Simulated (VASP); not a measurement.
# ZnNH₂Cl: constrained RPA: how the levels kept from screening move one pair's Coulomb integrals

ZnNH₂Cl, molecule in box, 5 atoms in the cell. PBE, constrained RPA for the effective Coulomb interaction; PAW potentials N_GW, Zn_GW, Cl_GW, H_GW (PBE set).

Room added around the molecule (Å): 8; Target states: HOMO and LUMO; Empty bands asked for: 376; Cutoff of the response function (eV): 80.

## Input

INCAR.step1:
```
SYSTEM = ZnH2NCl
ENCUT = 420
PREC = Accurate
ISMEAR = -1
SIGMA = 0.02
LASPH = .TRUE.
EDIFF = 1E-7
GGA = PE
ALGO = Normal
NELM = 150
LWAVE = .TRUE.
LCHARG = .FALSE.
```

INCAR.step2, as INCAR.step1 but for:
```
- NELM = 150
+ NELM = 40
+ NELMIN = 12
+ NBANDS = 389
+ LOPTICS = .TRUE.
```

INCAR.step3:
```
SYSTEM = ZnH2NCl
ENCUT = 420
PREC = Accurate
ISMEAR = -1
SIGMA = 0.02
LASPH = .TRUE.
GGA = PE
ALGO = CRPA
NBANDS = 392
ENCUTGW = 80
PRECFOCK = Fast
LOCALIZED_BASIS = BLOCH
LWAVE = .FALSE.
LCHARG = .FALSE.
NTARGET_STATES = 13 14
```

INCAR.step4, as INCAR.step3 but for:
```
+ NCRPA_BANDS = 13 14
```

INCAR.step5 to INCAR.step6 change the same tag again: NCRPA_BANDS = 12 13 14 15, 11 12 13 14 15 16.

KPOINTS:
```
k-points
0
Gamma
  1 1 1
```

POSCAR:
```
ZnH2NCl
1.0
   11.0400000000      0.0000000000      0.0000000000
    0.0000000000     11.2800000000      0.0000000000
    0.0000000000      0.0000000000     10.0400000000
N Zn Cl H
1 1 1 2
Direct
    0.4191938400      0.6011037300      0.4729183200
    0.5150815200      0.4830097500      0.5352390500
    0.6378260800      0.3545611700      0.6017031900
    0.3621739200      0.5785594000      0.3982968100
    0.3707337000      0.6454388300      0.5423406300
```

Commands (each step's output is kept before the next begins):
```
cat potpaw_PBE.64/N_GW/POTCAR potpaw_PBE.64/Zn_GW/POTCAR potpaw_PBE.64/Cl_GW/POTCAR potpaw_PBE.64/H_GW/POTCAR > POTCAR
cp INCAR.step1 INCAR
mpirun -np 4 vasp_std > vasp.out
cp INCAR.step2 INCAR
mpirun -np 4 vasp_std > vasp.out
cp INCAR.step3 INCAR
mpirun -np 4 vasp_std > vasp.out
rm WFULL*.tmp
cp INCAR.step4 INCAR
mpirun -np 4 vasp_std > vasp.out
rm WFULL*.tmp
cp INCAR.step5 INCAR
mpirun -np 4 vasp_std > vasp.out
rm WFULL*.tmp
cp INCAR.step6 INCAR
mpirun -np 4 vasp_std > vasp.out
```

## Result

- Smallest screened Coulomb mean in the table (eV): 6.45
- Largest (eV): 6.65

The same integrals with different levels kept from screening:

| Transitions left out of the screening | Number of target states | Screened Coulomb mean (eV) | Screened exchange between states (eV) | Bare exchange between states (eV) |
|---|---|---|---|---|
| nothing | 2 | 6.45 | 0.22 | 0.41 |
| HOMO and LUMO (bands 13 to 14) | 2 | 6.49 | 0.25 | 0.41 |
| HOMO-1 to LUMO+1 (bands 12 to 15) | 2 | 6.50 | 0.25 | 0.41 |
| HOMO-2 to LUMO+2 (bands 11 to 16) | 2 | 6.65 | 0.26 | 0.41 |

Target levels:

| Band | Energy (eV) | Occupation |
|---|---|---|
| 13 | -5.77 | 1.00 |
| 14 | -1.63 | 0.00 |

VASP 6.6.1 took 207 s on 4 cores (Intel Xeon Platinum 8259CL @ 2.50GHz (Skylake/Cascade Lake)), a shared host.
